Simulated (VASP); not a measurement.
Given:

```yaml
crystal:
  lattice:
    - [0.00000, 3.11883, 3.11883]
    - [3.11883, 0.00000, 3.11883]
    - [3.11883, 3.11883, 0.00000]
  atoms:
    - { symbol: Sr, position: [0.00000, 0.00000, 0.00000] }
    - { symbol: Se, position: [0.50000, 0.50000, 0.50000] }
```

The numbers are results of PBE GGA, VASP's PBE PAW potentials (set 64) (plane waves; VASP), not measurements. Settings: 480 eV cut-off, 8×8×8 Γ-centred mesh, Gaussian smearing of 0.050 eV, potentials Sr_sv Se.

Problem. Give the stress tensor in GPa (positive for a compressed cell).

Solution. 
```
1.35  0.00  0.00
0.00  1.35  0.00
0.00  0.00  1.35
```
The pressure is its mean diagonal, 1.35 GPa.

The compound is SrSe in the rock salt structure. This cell was strained or had an atom moved on purpose.
